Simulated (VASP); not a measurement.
# BeCdO2 (Pna2_1) in VASP: band structure with PBE

Aim: the band structure of BeCdO2 with PBE.

Everything below comes from runs of VASP 6.6.1. Logs are shortened: lines on timing, memory, paths and dates and some standing lists are left out, and cuts for length are marked.

### Step 1. The crystal as given

It takes space group Pna2_1 (No. 33, orthorhombic). The conventional cell has a = 5.298 Å, b = 6.477 Å, c = 5.082 Å, α = 90.00°, β = 90.00°, γ = 90.00°. Be (site symmetry 1) is surrounded by 4 O at 1.66 to 1.71 Å. Cd (site symmetry 1) is surrounded by 4 O at 2.23 to 2.26 Å. Around O (site symmetry 1) lie 2 Be at 1.69 to 1.71 Å. O (site symmetry 1) has 2 Be at 1.66 to 1.67 Å as nearest neighbours.

The cell was built by a generator and needn't be a form met in nature.

### Step 2. Band structure, PBE

Contents of POSCAR:

```
BeCdO2
1.0
    5.2982700000      0.0000000000      0.0000000000
    0.0000000000      6.4773400000      0.0000000000
    0.0000000000      0.0000000000      5.0816300000
Be Cd O
4 4 8
Direct
    0.4378150000      0.6249080000      0.5030960000
    0.9378150000      0.8750920000      0.5030960000
    0.5621850000      0.3750920000      0.0030960000
    0.0621850000      0.1249080000      0.0030960000
    0.9096590000      0.3780050000      0.4969190000
    0.5903410000      0.8780050000      0.9969190000
    0.4096590000      0.1219950000      0.4969190000
    0.0903410000      0.6219950000      0.9969190000
    0.1273340000      0.6722590000      0.4345710000
    0.5282180000      0.4247250000      0.3234990000
    0.6273340000      0.8277410000      0.4345710000
    0.0282180000      0.0752750000      0.3234990000
    0.8726660000      0.3277410000      0.9345710000
    0.4717820000      0.5752750000      0.8234990000
    0.3726660000      0.1722590000      0.9345710000
    0.9717820000      0.9247250000      0.8234990000
```

Contents of INCAR.step1:

```
  ALGO = Fast
  EDIFF = 1E-6
  ENCUT = 520
  GGA = PE
  ISIF = 2
  ISMEAR = 0
  KPAR = 4
  LASPH = T
  LCHARG = T
  LREAL = F
  LWAVE = F
  NBANDS = 66
  NELM = 60
  PREC = Accurate
  SIGMA = 0.03
```

Contents of KPOINTS.step1:

```
k-points
0
Gamma
  6 4 6
```

Contents of INCAR.step2:

```
  ALGO = Fast
  EDIFF = 1E-6
  ENCUT = 520
  GGA = PE
  ICHARG = 11
  ISIF = 2
  ISMEAR = 0
  KPAR = 4
  LASPH = T
  LCHARG = F
  LREAL = F
  LWAVE = F
  NBANDS = 66
  NELM = 60
  PREC = Accurate
  SIGMA = 0.05
```

Contents of KPOINTS.step2:

```
path GXSYGZURTZ,YT,UX,SR
15
line-mode
reciprocal
 0.0000000000  0.0000000000  0.0000000000  G
 0.0000000000  0.0000000000  0.5000000000  X

 0.0000000000  0.0000000000  0.5000000000  X
 0.5000000000  0.0000000000  0.5000000000  S

 0.5000000000  0.0000000000  0.5000000000  S
 0.5000000000  0.0000000000  0.0000000000  Y

 0.5000000000  0.0000000000  0.0000000000  Y
 0.0000000000  0.0000000000  0.0000000000  G

 0.0000000000  0.0000000000  0.0000000000  G
 0.0000000000  0.5000000000  0.0000000000  Z

 0.0000000000  0.5000000000  0.0000000000  Z
 0.0000000000  0.5000000000  0.5000000000  U

 0.0000000000  0.5000000000  0.5000000000  U
 0.5000000000  0.5000000000  0.5000000000  R

 0.5000000000  0.5000000000  0.5000000000  R
 0.5000000000  0.5000000000  0.0000000000  T

 0.5000000000  0.5000000000  0.0000000000  T
 0.0000000000  0.5000000000  0.0000000000  Z

 0.5000000000  0.0000000000  0.0000000000  Y
 0.5000000000  0.5000000000  0.0000000000  T

 0.0000000000  0.5000000000  0.5000000000  U
 0.0000000000  0.0000000000  0.5000000000  X

 0.5000000000  0.0000000000  0.5000000000  S
 0.5000000000  0.5000000000  0.5000000000  R
```

Potentials or basis: VASP PAW PBE potentials, release 64 (Be, Cd, O).

Launch:

```bash
$ cat potpaw_PBE.64/Be/POTCAR potpaw_PBE.64/Cd/POTCAR potpaw_PBE.64/O/POTCAR > POTCAR
$ cp INCAR.step1 INCAR
$ cp KPOINTS.step1 KPOINTS
$ mpirun -np 4 vasp_std > vasp.out
$ cp INCAR.step2 INCAR
$ cp KPOINTS.step2 KPOINTS
$ mpirun -np 4 vasp_std > vasp.out
```

OUTCAR:

```text
EDIFF = 1E-6
   ENCUT = 520
   GGA = PE
   ICHARG = 11
   ISIF = 2
   ISMEAR = 0
   LASPH = T
   LREAL = F
   NELM = 60
   PREC = Accurate

 ion  position               nearest neighbor table
   1  0.438  0.625  0.503-  10 1.66  14 1.67  11 1.69   9 1.71   5 2.97
   2  0.938  0.875  0.503-  12 1.66  16 1.67   9 1.69  11 1.71   7 2.97
   3  0.562  0.375  0.003-  14 1.66  10 1.67  15 1.69  13 1.71   8 2.97
   4  0.062  0.125  0.003-  16 1.66  12 1.67  13 1.69  15 1.71   6 2.97
   5  0.910  0.378  0.497-  10 2.23  12 2.24   9 2.25  13 2.26   1 2.97   7 3.13   7 3.13   8 3.14
                             8 3.14
   6  0.590  0.878  0.997-  16 2.23  14 2.24  15 2.25  11 2.26   4 2.97   8 3.13   8 3.13   7 3.14
                             7 3.14
   7  0.410  0.122  0.497-  12 2.23  10 2.24  11 2.25  15 2.26   2 2.97   5 3.13   5 3.13   6 3.14
                             6 3.14
   8  0.090  0.622  0.997-  14 2.23  16 2.24  13 2.25   9 2.26   3 2.97   6 3.13   6 3.13   5 3.14
                             5 3.14
   9  0.127  0.672  0.435-   2 1.69   1 1.71   5 2.25   8 2.26
  10  0.528  0.425  0.323-   1 1.66   3 1.67   5 2.23   7 2.24
  11  0.627  0.828  0.435-   1 1.69   2 1.71   7 2.25   6 2.26
  12  0.028  0.075  0.323-   2 1.66   4 1.67   7 2.23   5 2.24
  13  0.873  0.328  0.935-   4 1.69   3 1.71   8 2.25   5 2.26
  14  0.472  0.575  0.823-   3 1.66   1 1.67   8 2.23   6 2.24
  15  0.373  0.172  0.935-   3 1.69   4 1.71   6 2.25   7 2.26
  16  0.972  0.925  0.823-   4 1.66   2 1.67   6 2.23   8 2.24

  LATTYP: Found a simple orthorhombic cell.
 ALAT       =     5.0816300000
 B/A-ratio  =     1.0426319901
 C/A-ratio  =     1.2746579346

  Lattice vectors:

 A1 = (   0.0000000000,   0.0000000000,   5.0816300000)
 A2 = (   5.2982700000,   0.0000000000,   0.0000000000)
 A3 = (   0.0000000000,   6.4773400000,   0.0000000000)

Analysis of symmetry for initial positions (statically):
=====================================================================
 Subroutine PRICEL returns:
 Original cell was already a primitive cell.

 Routine SETGRP: Setting up the symmetry group for a
 simple orthorhombic supercell.

 Subroutine GETGRP returns: Found  4 space group operations
 (whereof  1 operations were pure point group operations)
 out of a pool of  8 trial point group operations.

The static configuration has the point symmetry C_1 .
 The point group associated with its full space group is C_2v.

Analysis of symmetry for dynamics (positions and initial velocities):
=====================================================================
 Subroutine PRICEL returns:
 Original cell was already a primitive cell.

 Routine SETGRP: Setting up the symmetry group for a
 simple orthorhombic supercell.

 Subroutine GETGRP returns: Found  4 space group operations
 (whereof  1 operations were pure point group operations)
 out of a pool of  8 trial point group operations.

The dynamic configuration has the point symmetry C_1 .
 The point group associated with its full space group is C_2v.

 Subroutine INISYM returns: Found  4 space group operations
 (whereof  1 operations are pure point group operations),
 and found     1 'primitive' translations

----------------------------------------------------------------------------------------

                                     Primitive cell

  volume of cell :     174.3949

  direct lattice vectors                    reciprocal lattice vectors
     5.298270000  0.000000000  0.000000000     0.188740853  0.000000000  0.000000000
     0.000000000  6.477340000  0.000000000     0.000000000  0.154384361  0.000000000
     0.000000000  0.000000000  5.081630000     0.000000000  0.000000000  0.196787251

  length of vectors
     5.298270000  6.477340000  5.081630000     0.188740853  0.154384361  0.196787251

  position of ions in fractional coordinates (direct lattice)
     0.437815000  0.624908000  0.503096000
     0.937815000  0.875092000  0.503096000
     0.562185000  0.375092000  0.003096000
     0.062185000  0.124908000  0.003096000
     0.909659000  0.378005000  0.496919000
     0.590341000  0.878005000  0.996919000
[... 8 lines left out ...]
     0.372666000  0.172259000  0.934571000
     0.971782000  0.924725000  0.823499000

  ion indices of the primitive-cell ions
   primitive index   ion index
                 1           1
                 2           2
                 3           3
                 4           4
                 5           5
                 6           6
[... 8 lines left out ...]
                15          15
                16          16

----------------------------------------------------------------------------------------

 KPOINTS: path GXSYGZURTZ,YT,UX,SR

Interpolating k-points between supplied coordinates.

 Line segments in fractional coordinates (reciprocal lattice):
    0.000000  0.000000  0.000000  ...  0.000000  0.000000  0.500000
    0.000000  0.000000  0.500000  ...  0.500000  0.000000  0.500000
    0.500000  0.000000  0.500000  ...  0.500000  0.000000  0.000000
    0.500000  0.000000  0.000000  ...  0.000000  0.000000  0.000000
    0.000000  0.000000  0.000000  ...  0.000000  0.500000  0.000000
    0.000000  0.500000  0.000000  ...  0.000000  0.500000  0.500000
    0.000000  0.500000  0.500000  ...  0.500000  0.500000  0.500000
    0.500000  0.500000  0.500000  ...  0.500000  0.500000  0.000000
    0.500000  0.500000  0.000000  ...  0.000000  0.500000  0.000000
    0.500000  0.000000  0.000000  ...  0.500000  0.500000  0.000000
    0.000000  0.500000  0.500000  ...  0.000000  0.000000  0.500000
    0.500000  0.000000  0.500000  ...  0.500000  0.500000  0.500000

 Generated    15 points on each line segment, for a total of    180 k-points:

 Following reciprocal coordinates:
            Coordinates               Weight
  0.000000  0.000000  0.000000      0.005556
  0.000000  0.000000  0.035714      0.005556
  0.000000  0.000000  0.071429      0.005556
  0.000000  0.000000  0.107143      0.005556
  0.000000  0.000000  0.142857      0.005556
  0.000000  0.000000  0.178571      0.005556
[... 16 lines left out ...]
  0.250000  0.000000  0.500000      0.005556
  0.285714  0.000000  0.500000      0.005556
 [... further k-points ...]
   k-points           NKPTS =    180   k-points in BZ     NKDIM =    180   number of bands    NBANDS=     66
   number of dos      NEDOS =    301   number of ions     NIONS =     16
   total plane-waves  NPLWV =  76800
   dimension x,y,z NGX =    40 NGY =   48 NGZ =   40
   dimension x,y,z NGXF=    80 NGYF=   96 NGZF=   80
   ions per type =               4   4   8
   NGX,Y,Z   is equivalent  to a cutoff of  12.55, 12.32, 13.09 a.u.
   NGXF,Y,Z  is equivalent  to a cutoff of  25.10, 24.64, 26.17 a.u.
 SYSTEM =  unknown system
   PREC   = accura    normal or accurate (medium, high low for compatibility)
   ISTART =      0    job   : 0-new  1-cont  2-samecut
   ICHARG =     11    charge: 1-file 2-atom 10-const
   ISPIN  =      1    spin polarized calculation?
   LNONCOLLINEAR =      F non collinear calculations
   LSORBIT =      F    spin-orbit coupling
   LASPH  =      T    aspherical Exc in radial PAW
   ENCUT  =  520.0 eV  38.22 Ry    6.18 a.u.   9.85 12.04  9.45*2*pi/ulx,y,z
   NELM   =     60;   NELMIN=  2; NELMDL=  0     # of ELM steps
   EDIFF  = 0.1E-05   stopping-criterion for ELM
   LREAL  =      F    real-space projection
   EDIFFG = 0.1E-04   stopping-criterion for IOM
   NSW    =      0    number of steps for IOM
   IBRION =     -1    ionic relax: 0-MD 1-quasi-New 2-CG
   NFREE  =      0    steps in history (QN), initial steepest desc. (CG)
   ISIF   =      2    stress and relaxation
   ISYM   =      2    0-nonsym 1-usesym 2-fastsym
   POTIM  = 0.5000    time-step for ionic-motion
   TEBEG  =    0.0;   TEEND  =   0.0 temperature during run
   PSTRESS=    0.0 pullay stress
   NELECT =     104.0000    total number of electrons
   NUPDOWN=      -1.0000    fix difference up-down
   EMIN   =  10.00;   EMAX   =-10.00  energy-range for DOS
   EFERMI =   0.00;   METHOD = LEGACY
   ISMEAR =     0;   SIGMA  =   0.05  broadening in eV -4-tet -1-fermi 0-gaus
   EFERMI_NEDOS =   21; number of points for ismear=-14 and -15
   IALGO  =     68    algorithm
   IMIX   =      4    mixing-type and parameters
     AMIX     =   0.40;   BMIX     =  1.00
     AMIX_MAG =   1.60;   BMIX_MAG =  1.00
  volume/ion in A,a.u.               =      10.90        73.55
  Fermi-wavevector in a.u.,A,eV,Ry     =   1.377975  2.603995 25.834948  1.898815
  Thomas-Fermi vector in A             =   2.503079
   LORBIT       =      0    0 simple, 1 ext, 2 COOP (PROOUT), +10 PAW based schemes
   GGA     = PE    functional components
   LHFCALC =     F    Hartree Fock is set to
   AEXX    =    0.0000 exact exchange contribution
   IVDW    =     0    specifies the selected vdW correction
   LEPSILON=     F    determine dielectric tensor
   LRPA    =     F    only Hartree local field effects (RPA)
 non-spin polarized calculation
 RMM-DIIS sequential band-by-band and
 Gauss-broadening in eV      SIGMA  =   0.05
  energy-cutoff  :      520.00
  volume of cell :      174.39
 maximum number of plane-waves:      4724
 NGX is ok and might be reduce to    40

 number of electron     104.0000022 magnetization

 Free energy of the ion-electron system (eV)
  ---------------------------------------------------
  ext. energy  EPLUGINS =         0.00000000
  ---------------------------------------------------
  free energy    TOTEN  =       -86.69092698 eV

  energy without entropy =      -86.69092698  energy(sigma->0) =      -86.69092698

 E-fermi :   1.9379     XC(G=0): -10.9842

 val. band max:        1.7063878152   @ k =   0.0000   0.5000   0.5000
 cond. band min:       3.0896011878   @ k =   0.0000   0.0000   0.0000
 fundamental gap:      1.3832133727
 Fermi energy:         1.9378975437

 k-point     1 :       0.0000    0.0000    0.0000
  band No.  band energies     occupation
      1     -15.8460      2.00000
      2     -15.1566      2.00000
      3     -15.0752      2.00000
      4     -14.6842      2.00000
      5     -14.6770      2.00000
      6     -14.6519      2.00000
[... 1597 lines left out ...]
     63      11.4267      0.00000
     64      11.4275      0.00000

 [... further k-points ...]

 [bands above 64 left out]

------------------------ aborting loop because EDIFF is reached ----------------------------------------

  FORCE on cell =-STRESS in cart. coord.  units (eV):
  Direction    XX          YY          ZZ          XY          YZ          ZX
  --------------------------------------------------------------------------------------
  -------------------------------------------------------------------------------------
  Total        0.2156809      0.3478007      0.0013063      0.0000000      0.0000000      0.0000000
  in kB        1.9814745      3.1952671      0.0120008      0.0000000      0.0000000      0.0000000
  external PRESSURE =       1.7295808 kB  Pullay stress =       0.0000000 kB

 VOLUME and BASIS-vectors are now :
 -----------------------------------------------------------------------------
  energy-cutoff  :      520.00
  volume of cell :      174.39
      direct lattice vectors                 reciprocal lattice vectors
     5.298270000  0.000000000  0.000000000     0.188740853  0.000000000  0.000000000
     0.000000000  6.477340000  0.000000000     0.000000000  0.154384361  0.000000000
     0.000000000  0.000000000  5.081630000     0.000000000  0.000000000  0.196787251

 POSITION                                       TOTAL-FORCE (eV/Angst)
 -----------------------------------------------------------------------------------
      2.31966      4.04774      2.55655        -0.010176     -0.001012      0.001929
      4.96880      5.66827      2.55655        -0.010176      0.001012      0.001929
      2.97861      2.42960      0.01573         0.010176      0.001012      0.001929
      0.32947      0.80907      0.01573         0.010176     -0.001012      0.001929
      4.81962      2.44847      2.52516        -0.002979     -0.002606     -0.001353
      3.12779      5.68714      5.06597         0.002979     -0.002606     -0.001353
[... 8 lines left out ...]
      1.97449      1.11578      4.74914        -0.009137     -0.013053      0.013213
      5.14876      5.98976      4.18472         0.003990      0.002109     -0.013789
 -----------------------------------------------------------------------------------
    total drift:                               -0.000000      0.000000      0.011084

  FREE ENERGIE OF THE ION-ELECTRON SYSTEM (eV)
  ---------------------------------------------------
  free  energy   TOTEN  =       -86.6909269751 eV

  energy  without entropy=      -86.6909269751  energy(sigma->0) =      -86.69092698
```

It took 4.6 min on 4 MPI ranks of Intel Xeon Platinum 8559C (Emerald Rapids), shared host; peak memory 1.3 GiB.

What came out:

- Band gap on the k mesh: 1.38 eV, indirect (least direct gap 1.57 eV)
- Band gap along the path: 1.38 eV, indirect (least direct gap 1.57 eV)

Levels at the corners of the path, in eV from the valence-band top:
```csv
point,band 49,band 50,band 51,band 52,band 53,band 54,band 55,band 56
Γ,-0.30,-0.26,-0.24,-0.19,1.38,4.55,4.69,7.03
X,-0.36,-0.36,-0.30,-0.30,3.62,3.62,5.39,5.39
X,-0.36,-0.36,-0.30,-0.30,3.62,3.62,5.39,5.39
S,-0.24,-0.24,-0.24,-0.24,4.62,4.62,4.62,4.62
S,-0.24,-0.24,-0.24,-0.24,4.62,4.62,4.62,4.62
Y,-0.38,-0.38,-0.26,-0.26,3.37,3.37,5.27,5.27
Y,-0.38,-0.38,-0.26,-0.26,3.37,3.37,5.27,5.27
Γ,-0.30,-0.26,-0.24,-0.19,1.38,4.55,4.69,7.03
Γ,-0.30,-0.26,-0.24,-0.19,1.38,4.55,4.69,7.03
Z,-0.61,-0.61,-0.42,-0.42,3.09,3.09,5.98,5.98
Z,-0.61,-0.61,-0.42,-0.42,3.09,3.09,5.98,5.98
U,-0.31,-0.31,0.00,0.00,4.30,4.30,4.68,4.68
U,-0.31,-0.31,0.00,0.00,4.30,4.30,4.68,4.68
R,-0.28,-0.28,-0.22,-0.22,4.80,4.80,5.14,5.14
R,-0.28,-0.28,-0.22,-0.22,4.80,4.80,5.14,5.14
T,-0.37,-0.37,-0.22,-0.22,4.23,4.23,4.49,4.49
T,-0.37,-0.37,-0.22,-0.22,4.23,4.23,4.49,4.49
Z,-0.61,-0.61,-0.42,-0.42,3.09,3.09,5.98,5.98
Y,-0.38,-0.38,-0.26,-0.26,3.37,3.37,5.27,5.27
T,-0.37,-0.37,-0.22,-0.22,4.23,4.23,4.49,4.49
U,-0.31,-0.31,0.00,0.00,4.30,4.30,4.68,4.68
X,-0.36,-0.36,-0.30,-0.30,3.62,3.62,5.39,5.39
S,-0.24,-0.24,-0.24,-0.24,4.62,4.62,4.62,4.62
R,-0.28,-0.28,-0.22,-0.22,4.80,4.80,5.14,5.14
```

Caveat: the log is that of the step along the path at fixed density, whose energy, stress, charges and moments have no meaning. Expect the measured gap to be larger: semilocal functionals such as PBE lack the derivative discontinuity.
